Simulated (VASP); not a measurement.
The system is Ca3ZrN3.

```
Ca Zr N
1.0
     4.59719    0.00000    0.00000
     0.00000    4.59719    0.00000
     0.00000    0.00000    4.59719
Ca Zr N
3 1 3
Direct
  0.50000 0.00000 0.50000
  0.50000 0.50000 0.00000
  0.00000 0.50000 0.50000
  0.50000 0.50000 0.50000
  0.00000 0.50000 0.00000
  0.00000 0.00000 0.50000
  0.50000 0.00000 0.00000
```

The cell was built by a generator and needn't be a form met in nature.

| Quantity | Value |
| --- | --- |
| Program | VASP 6.6.1 |
| Task | relaxation of cell and atoms |
| Functional | PBE |
| Potentials or basis | VASP PAW PBE potentials, release 64 (Ca_sv, Zr_sv, N) |
| Cutoff | 520 eV |
| k mesh | 3 × 3 × 3 |
| Occupations | gaussian, width 0.15 eV |
| Spin | no spin polarisation |

At the start: pressure 35.1 GPa; volume 13.88 Å³/atom.

Problem. How do energy, volume and symmetry change on relaxing?

Solution. Over 3 steps the energy falls by 472.9 meV/atom and the volume is 19.72 Å³/atom (+42.0 %); space group Pm-3m (No. 221, to 0.05 Å).

Step by step:
```csv
step,energy change (eV),largest force (eV/Å),pressure (GPa),volume (Å³)
1,0.0000,0.0000,35.13,97.16
2,-3.2195,0.0000,-1.62,146.53
3,-3.3102,0.0000,-0.36,138.01
```

Final structure:
```
Ca Zr N
1.0
     5.16777    0.00000    0.00000
     0.00000    5.16777    0.00000
     0.00000    0.00000    5.16777
Ca Zr N
3 1 3
Direct
  0.50000 0.00000 0.50000
  0.50000 0.50000 0.00000
  0.00000 0.50000 0.50000
  0.50000 0.50000 0.50000
  0.00000 0.50000 0.00000
  0.00000 0.00000 0.50000
  0.50000 0.00000 0.00000
```

Caveat: the k mesh is coarse (spacing up to 0.46 Å⁻¹), so the values aren't converged; the volume moved by over 15 % at a fixed basis, so the end points are rough; the relaxation stopped at a loose force limit of 0.08 eV/Å, so its end isn't a converged minimum.

The PBE cell relaxation behind this (7 atoms in its input) took 12 s on 4 MPI ranks of Intel Xeon 6975P-C (Granite Rapids). The command was `mpirun -np 4 vasp_std > vasp.out`. The host was shared, so the time is rough.
